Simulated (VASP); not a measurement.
Calculation: rev-vdW-DF2, VASP's PBE PAW potentials (set 64) (plane waves; VASP 6.6.1).

A VASP calculation is set up with these files.

### POSCAR
```
TlBr
1
    4.0116299604     0.0000000000     0.0000000000
    0.0000000000     4.0116299604     0.0000000000
    0.0000000000     0.0000000000     4.0116299604
Tl Br
1 1
Direct
  0.0000000000   0.0000000000   0.0000000000
  0.5000000000   0.5000000000   0.5000000000
```

**INCAR**
```
AGGAC = 0.0
ALGO = Normal
EDIFF = 1E-7
ENCUT = 520
GGA = MK
ISIF = 2
ISMEAR = 0
LASPH = .TRUE.
LCHARG = .FALSE.
LMAXMIX = 4
LREAL = .FALSE.
LUSE_VDW = .TRUE.
LWAVE = .FALSE.
NELM = 100
PARAM1 = 0.1234568
PARAM2 = 0.7114
PREC = Accurate
SIGMA = 0.05
SYSTEM = TlBr
ZAB_VDW = -1.8867
```

File KPOINTS:
```
Automatic mesh
0
Gamma
7 7 7
0 0 0
```

POTCAR, in this order: Tl_d Br (PBE.64 set). Program: vasp_std.

Output

**OSZICAR**
```
       N       E                     dE             d eps       ncg     rms          rms(c)
DAV:   1     0.105007605759E+03    0.10501E+03   -0.98996E+03   560   0.124E+03
DAV:   2     0.250758099851E+01   -0.10250E+03   -0.98468E+02   716   0.248E+02
DAV:   3    -0.159380551307E+01   -0.41014E+01   -0.40960E+01   596   0.444E+01
DAV:   4    -0.161756066903E+01   -0.23755E-01   -0.23755E-01   686   0.422E+00
DAV:   5    -0.161779821183E+01   -0.23754E-03   -0.23754E-03   656   0.391E-01    0.258E+00
DAV:   6    -0.136298854639E+01    0.25481E+00   -0.46594E-01   638   0.381E+00    0.149E+00
DAV:   7    -0.133865541318E+01    0.24333E-01   -0.14365E-01   584   0.187E+00    0.831E-01
DAV:   8    -0.133897564388E+01   -0.32023E-03   -0.18125E-02   590   0.981E-01    0.130E-01
DAV:   9    -0.133866271676E+01    0.31293E-03   -0.16139E-03   662   0.238E-01    0.695E-02
DAV:  10    -0.133878355719E+01   -0.12084E-03   -0.36078E-04   584   0.114E-01    0.209E-02
DAV:  11    -0.133877982081E+01    0.37364E-05   -0.35533E-05   608   0.440E-02    0.543E-03
DAV:  12    -0.133878044612E+01   -0.62531E-06   -0.23519E-06   608   0.114E-02    0.196E-03
DAV:  13    -0.133878054392E+01   -0.97805E-07   -0.14190E-07   610   0.313E-03
   1 F= -.13387805E+01 E0= -.13387805E+01  d E =-.833073E-17
```

OUTCAR:
```
------------------------ aborting loop because EDIFF is reached ----------------------------------------
  FORCE on cell =-STRESS in cart. coord.  units (eV):
  Direction    XX          YY          ZZ          XY          YZ          ZX
  --------------------------------------------------------------------------------------
  Total       -0.2860067     -0.2860067     -0.2860067      0.0000000      0.0000000      0.0000000
  in kB       -7.0978062     -7.0978062     -7.0978062      0.0000000      0.0000000      0.0000000
  external PRESSURE =      -7.0978062 kB  Pullay stress =       0.0000000 kB
  volume of cell :       64.56
      direct lattice vectors                 reciprocal lattice vectors
     4.011629960  0.000000000  0.000000000     0.249275235  0.000000000  0.000000000
     0.000000000  4.011629960  0.000000000     0.000000000  0.249275235  0.000000000
     0.000000000  0.000000000  4.011629960     0.000000000  0.000000000  0.249275235
  FREE ENERGIE OF THE ION-ELECTRON SYSTEM (eV)
  ---------------------------------------------------
  free  energy   TOTEN  =        -1.3387805439 eV

  energy  without entropy=       -1.3387805439  energy(sigma->0) =       -1.33878054
```
(Selected blocks of OUTCAR.)

The compound is TlBr in the CsCl type structure. This cell is one point of a volume scan, at 1.03 of the reference volume.
